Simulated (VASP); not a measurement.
Input:

```
CELL_PARAMETERS angstrom
      3.76785     0.00000     0.00000
     -1.88392     3.26305     0.00000
      0.00000     0.00000     6.96369
ATOMIC_POSITIONS crystal
  Tl 0.00000 0.00000 0.00000
  Tl 0.00000 0.00000 0.50000
  F  0.33333 0.66667 0.25000
  F  0.66667 0.33333 0.75000
```

All values below come from r2SCAN meta-GGA, VASP's PBE PAW potentials (set 64) (plane waves; VASP). Run with 520 eV cut-off, 8×8×4 Γ-centred mesh, tetrahedra with Blöchl corrections, potentials Tl_d F.

The cores are frozen, which limits the accuracy of field gradients.

Give the principal components of the electric field gradient (V/Å²) and the asymmetry η at each nucleus.

| atom | Vxx | Vyy | Vzz | η |
|---|---|---|---|---|
| Tl1 | 11.6 | 11.6 | -23.1 | 0.00 |
| Tl2 | 11.6 | 11.6 | -23.1 | 0.00 |
| F3 | -3.0 | -3.0 | 6.0 | 0.00 |
| F4 | -3.0 | -3.0 | 6.0 | 0.00 |

The structure was generated: TlF was put into the NiAs type type (P6_3/mmc), which need not be its known phase. It was relaxed first, which changed the volume by +113 %.
